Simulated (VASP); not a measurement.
# MoSeS in VASP: single point with PBEsol+D3(BJ)

Aim: the single point of MoSeS with PBEsol+D3(BJ).

Everything below comes from runs of VASP 6.6.1. Logs are shortened: lines on timing, memory, paths and dates and some standing lists are left out, and cuts for length are marked.

### 1 The cell of the first run

The cell holds a sheet with vacuum, 3 atoms: a = 3.176 Å, b = 3.176 Å, c = 30.200 Å, α = 90.00°, β = 90.00°, γ = 120.00°.

### 2 Single point, PBEsol+D3(BJ)

File INCAR:

```
SYSTEM = MoSeS
ALGO = Normal ; DIPOL = 0.5 0.5 0.284
EDIFF = 1E-6 ; ENCUT = 400
GGA = PS ; GGA_COMPAT = .False.
IDIPOL = 3 ; ISIF = 2
ISMEAR = 0 ; IVDW = 12
LASPH = .True. ; LCHARG = .False.
LDIPOL = .True. ; LREAL = .False.
LWAVE = .False. ; NBANDS = 20
NELM = 120 ; NELMDL = -8
PREC = Accurate ; SIGMA = 0.03
```

File KPOINTS:

```
k-points
0
Gamma
  12 12 1
  0 0 0
```

File POSCAR:

```
MoSeS
1.0
    3.1756136328      0.0000000000      0.0000000000
   -1.5878068164      2.7501620786      0.0000000000
    0.0000000000      0.0000000000     30.1999999990
S Mo Se
1 1 1
Direct
    0.6666666667      0.3333333333      0.2313793494
    0.3333333333      0.6666666667      0.2820871785
    0.6666666667      0.3333333333      0.3385202270
```

Potentials or basis: VASP PAW PBE potentials, release 64 (S, Mo_sv, Se).

Started as:

```
> cat potpaw_PBE.64/S/POTCAR potpaw_PBE.64/Mo_sv/POTCAR potpaw_PBE.64/Se/POTCAR > POTCAR
> mpirun -np 1 vasp_std > vasp.out
```

OUTCAR:

```text
SYSTEM = MoSeS
   EDIFF = 1E-6
   ENCUT = 400
   GGA = PS
   ISIF = 2
   ISMEAR = 0
   IVDW = 12
   LASPH = .True.
   LREAL = .False.
   NELM = 120
   NELMDL = -8
   PREC = Accurate
 IVDW          = 12

 ion  position               nearest neighbor table
   1  0.667  0.333  0.231-   2 2.39   2 2.39   2 2.39
   2  0.333  0.667  0.282-   1 2.39   1 2.39   1 2.39   3 2.50   3 2.50   3 2.50
   3  0.667  0.333  0.339-   2 2.50   2 2.50   2 2.50

  LATTYP: Found a hexagonal cell.
 ALAT       =     3.1756136328
 C/A-ratio  =     9.5099730292

  Lattice vectors:

 A1 = (   3.1756136328,   0.0000000000,   0.0000000000)
 A2 = (  -1.5878068164,   2.7501620786,   0.0000000000)
 A3 = (   0.0000000000,   0.0000000000,  30.1999999990)

Analysis of symmetry for initial positions (statically):
=====================================================================
 Subroutine PRICEL returns:
 Original cell was already a primitive cell.

 Routine SETGRP: Setting up the symmetry group for a
 hexagonal supercell.

 Subroutine GETGRP returns: Found  6 space group operations
 (whereof  6 operations were pure point group operations)
 out of a pool of 24 trial point group operations.

The static configuration has the point symmetry C_3v.

Analysis of symmetry for dynamics (positions and initial velocities):
=====================================================================
 Subroutine PRICEL returns:
 Original cell was already a primitive cell.

 Routine SETGRP: Setting up the symmetry group for a
 hexagonal supercell.

 Subroutine GETGRP returns: Found  6 space group operations
 (whereof  6 operations were pure point group operations)
 out of a pool of 24 trial point group operations.

The dynamic configuration has the point symmetry C_3v.

 Subroutine INISYM returns: Found  6 space group operations
 (whereof  6 operations are pure point group operations),
 and found     1 'primitive' translations

----------------------------------------------------------------------------------------

                                     Primitive cell

  volume of cell :     263.7503

  direct lattice vectors                    reciprocal lattice vectors
     3.175613633  0.000000000  0.000000000     0.314899769  0.181807467  0.000000000
    -1.587806816  2.750162079  0.000000000     0.000000000  0.363614933  0.000000000
     0.000000000  0.000000000 30.199999999     0.000000000  0.000000000  0.033112583

  length of vectors
     3.175613633  3.175613633 30.199999999     0.363614933  0.363614933  0.033112583

  position of ions in fractional coordinates (direct lattice)
     0.666666667  0.333333333  0.231379349
     0.333333333  0.666666667  0.282087178
     0.666666667  0.333333333  0.338520227

  ion indices of the primitive-cell ions
   primitive index   ion index
                 1           1
                 2           2
                 3           3

----------------------------------------------------------------------------------------

 KPOINTS: k-points

Automatic generation of k-mesh.
 Grid dimensions read from file:
 generate k-points for:   12   12    1

 Generating k-lattice:

  Cartesian coordinates                     Fractional coordinates (reciprocal lattice)
     0.026241647  0.015150622  0.000000000     0.083333333  0.000000000  0.000000000
     0.000000000  0.030301244  0.000000000     0.000000000  0.083333333  0.000000000
     0.000000000  0.000000000  0.033112583     0.000000000  0.000000000  1.000000000

  Length of vectors
     0.030301244  0.030301244  0.033112583

  Shift w.r.t. Gamma in fractional coordinates (k-lattice)
     0.000000000  0.000000000  0.000000000

 Subroutine IBZKPT returns following result:
 ===========================================

 Found     19 irreducible k-points:

 Following reciprocal coordinates:
            Coordinates               Weight
  0.000000  0.000000  0.000000      1.000000
  0.083333  0.000000  0.000000      6.000000
  0.166667  0.000000  0.000000      6.000000
  0.250000 -0.000000  0.000000      6.000000
  0.333333  0.000000  0.000000      6.000000
  0.416667 -0.000000  0.000000      6.000000
[... 11 lines left out ...]
  0.333333  0.250000  0.000000     12.000000
  0.333333  0.333333  0.000000      2.000000
   k-points           NKPTS =     19   k-points in BZ     NKDIM =     19   number of bands    NBANDS=     20
   number of dos      NEDOS =    301   number of ions     NIONS =      3
   total plane-waves  NPLWV = 115200
   dimension x,y,z NGX =    24 NGY =   24 NGZ =  200
   dimension x,y,z NGXF=    48 NGYF=   48 NGZF=  400
   ions per type =               1   1   1
   NGX,Y,Z   is equivalent  to a cutoff of  12.56, 12.56, 11.01 a.u.
   NGXF,Y,Z  is equivalent  to a cutoff of  25.13, 25.13, 22.02 a.u.
 SYSTEM =  MoSeS
   PREC   = accura    normal or accurate (medium, high low for compatibility)
   ISTART =      0    job   : 0-new  1-cont  2-samecut
   ICHARG =      2    charge: 1-file 2-atom 10-const
   ISPIN  =      1    spin polarized calculation?
   LNONCOLLINEAR =      F non collinear calculations
   LSORBIT =      F    spin-orbit coupling
   LASPH  =      T    aspherical Exc in radial PAW
   ENCUT  =  400.0 eV  29.40 Ry    5.42 a.u.   5.18  5.18 49.25*2*pi/ulx,y,z
   NELM   =    120;   NELMIN=  2; NELMDL= -8     # of ELM steps
   EDIFF  = 0.1E-05   stopping-criterion for ELM
   LREAL  =      F    real-space projection
   EDIFFG = 0.1E-04   stopping-criterion for IOM
   NSW    =      0    number of steps for IOM
   IBRION =     -1    ionic relax: 0-MD 1-quasi-New 2-CG
   NFREE  =      0    steps in history (QN), initial steepest desc. (CG)
   ISIF   =      2    stress and relaxation
   ISYM   =      2    0-nonsym 1-usesym 2-fastsym
   POTIM  = 0.5000    time-step for ionic-motion
   TEBEG  =    0.0;   TEEND  =   0.0 temperature during run
   PSTRESS=    0.0 pullay stress
   NELECT =      26.0000    total number of electrons
   NUPDOWN=      -1.0000    fix difference up-down
   EMIN   =  10.00;   EMAX   =-10.00  energy-range for DOS
   EFERMI =   0.00;   METHOD = LEGACY
   ISMEAR =     0;   SIGMA  =   0.03  broadening in eV -4-tet -1-fermi 0-gaus
   EFERMI_NEDOS =   21; number of points for ismear=-14 and -15
   IALGO  =     38    algorithm
   IMIX   =      4    mixing-type and parameters
     AMIX     =   0.40;   BMIX     =  1.00
     AMIX_MAG =   1.60;   BMIX_MAG =  1.00
  volume/ion in A,a.u.               =      87.92       593.29
  Fermi-wavevector in a.u.,A,eV,Ry     =   0.756255  1.429115  7.781468  0.571922
  Thomas-Fermi vector in A             =   1.854334
   LORBIT       =      0    0 simple, 1 ext, 2 COOP (PROOUT), +10 PAW based schemes
   GGA     = PS    functional components
   LHFCALC =     F    Hartree Fock is set to
   AEXX    =    0.0000 exact exchange contribution
   IVDW    =    12    specifies the selected vdW correction
   LEPSILON=     F    determine dielectric tensor
   LRPA    =     F    only Hartree local field effects (RPA)
 non-spin polarized calculation
 Gauss-broadening in eV      SIGMA  =   0.03
  energy-cutoff  :      400.00
  volume of cell :      263.75
 maximum number of plane-waves:      4823
 NGX is ok and might be reduce to    24
   NGX = 11   NGY = 11   NGZ = 99

 number of electron      26.0000000 magnetization

 dipolmoment           0.000000      0.000000     -0.034233 electrons x Angstroem

 Free energy of the ion-electron system (eV)
  ---------------------------------------------------
  ext. energy  EPLUGINS =         0.00000000
  ---------------------------------------------------
  free energy    TOTEN  =       -22.47256986 eV

  energy without entropy =      -22.47256986  energy(sigma->0) =      -22.47256986

 E-fermi :  -2.8793     XC(G=0):  -2.6623

 val. band max:       -3.0591129902   @ k =   0.3333   0.3333   0.0000
 cond. band min:      -1.3383401218   @ k =   0.1667   0.1667   0.0000
 fundamental gap:      1.7207728684
 Fermi energy:        -2.8792983424

 k-point     1 :       0.0000    0.0000    0.0000
  band No.  band energies     occupation
      1     -63.6951      2.00000
      2     -37.9341      2.00000
      3     -37.6583      2.00000
      4     -37.6583      2.00000
      5     -17.5273      2.00000
      6     -16.1492      2.00000
[... 12 lines left out ...]
     19       2.4258      0.00000
     20       2.5819      0.00000

 k-point     2 :       0.0833    0.0000    0.0000
  band No.  band energies     occupation
      1     -63.6924      2.00000
      2     -37.9287      2.00000
      3     -37.6849      2.00000
      4     -37.6643      2.00000
      5     -17.4192      2.00000
      6     -16.0950      2.00000
[... 12 lines left out ...]
     19       2.5753      0.00000
     20       2.7383      0.00000

 k-point     3 :       0.1667    0.0000    0.0000
  band No.  band energies     occupation
      1     -63.6852      2.00000
      2     -37.9138      2.00000
      3     -37.7571      2.00000
      4     -37.6807      2.00000
      5     -17.1095      2.00000
      6     -15.9406      2.00000
[... 12 lines left out ...]
     19       2.9916      0.00000
     20       3.1443      0.00000

 k-point     4 :       0.2500   -0.0000    0.0000
  band No.  band energies     occupation
      1     -63.6754      2.00000
      2     -37.8937      2.00000
      3     -37.8547      2.00000
      4     -37.7032      2.00000
      5     -16.6439      2.00000
      6     -15.7119      2.00000
[... 314 lines left out ...]
 k-point    18 :       0.3333    0.2500    0.0000
  band No.  band energies     occupation
      1     -63.6519      2.00000
      2     -37.9788      2.00000
      3     -37.8601      2.00000
      4     -37.8454      2.00000
      5     -15.2659      2.00000
      6     -14.9998      2.00000
[... 12 lines left out ...]
     19       4.9329      0.00000
     20       6.0280      0.00000

 k-point    19 :       0.3333    0.3333    0.0000
  band No.  band energies     occupation
      1     -63.6506      2.00000
      2     -37.9496      2.00000
      3     -37.9053      2.00000
      4     -37.8427      2.00000
      5     -15.1806      2.00000
      6     -14.9414      2.00000
[... 12 lines left out ...]
     19       4.1197      0.00000
     20       6.4028      0.00000

------------------------ aborting loop because EDIFF is reached ----------------------------------------

 vacuum level on the upper side and lower side of the slab       (xc-potential included)        -0.356         0.339

 Edisp (eV)   -0.81089

 E8    (eV) :    -0.5432

  FORCE on cell =-STRESS in cart. coord.  units (eV):
  Direction    XX          YY          ZZ          XY          YZ          ZX
  --------------------------------------------------------------------------------------
  -------------------------------------------------------------------------------------
  Total      -0.04094    -0.04094    -0.02873     0.00000     0.00000     0.00000
  in kB      -0.24872    -0.24872    -0.17452     0.00000     0.00000     0.00000
  external pressure =       -0.22 kB  Pullay stress =        0.00 kB

 VOLUME and BASIS-vectors are now :
 -----------------------------------------------------------------------------
  energy-cutoff  :      400.00
  volume of cell :      263.75
      direct lattice vectors                 reciprocal lattice vectors
     3.175613633  0.000000000  0.000000000     0.314899769  0.181807467  0.000000000
    -1.587806816  2.750162079  0.000000000     0.000000000  0.363614933  0.000000000
     0.000000000  0.000000000 30.199999999     0.000000000  0.000000000  0.033112583

 POSITION                                       TOTAL-FORCE (eV/Angst)
 -----------------------------------------------------------------------------------
      1.58781      0.91672      6.98766        -0.000000      0.000000     -0.002662
     -0.00000      1.83344      8.51903        -0.000000     -0.000000     -0.046521
      1.58781      0.91672     10.22331         0.000000      0.000000      0.049184
 -----------------------------------------------------------------------------------
    total drift:                                0.000000     -0.000000      0.000275

  FREE ENERGIE OF THE ION-ELECTRON SYSTEM (eV)
  ---------------------------------------------------
  free  energy   TOTEN  =       -23.2834586880 eV

  energy  without entropy=      -23.2834586880  energy(sigma->0) =      -23.28345869

 vacuum level on the upper side and lower side of the slab         2.215         2.924
```

Wall time 2.5 min (1 thread of Intel Xeon 8481C, shared host); peak memory 0.35 GiB.

What came out:

```yaml
Free_energy: -23.2835 eV
Largest_force: 0.049 eV/Å
Band_gap_on_the_k_mesh: 1.72 eV (least direct gap 1.80 eV)
Dispersion_energy_per_atom: -0.270 eV
```

Forces on the atoms (eV/Å):
```
S    0.000  0.000 -0.003
Mo   0.000  0.000 -0.047
Se   0.000  0.000  0.049
```

Caveat: the PAW data sets were made with another functional, which shifts forces and pressure a little.
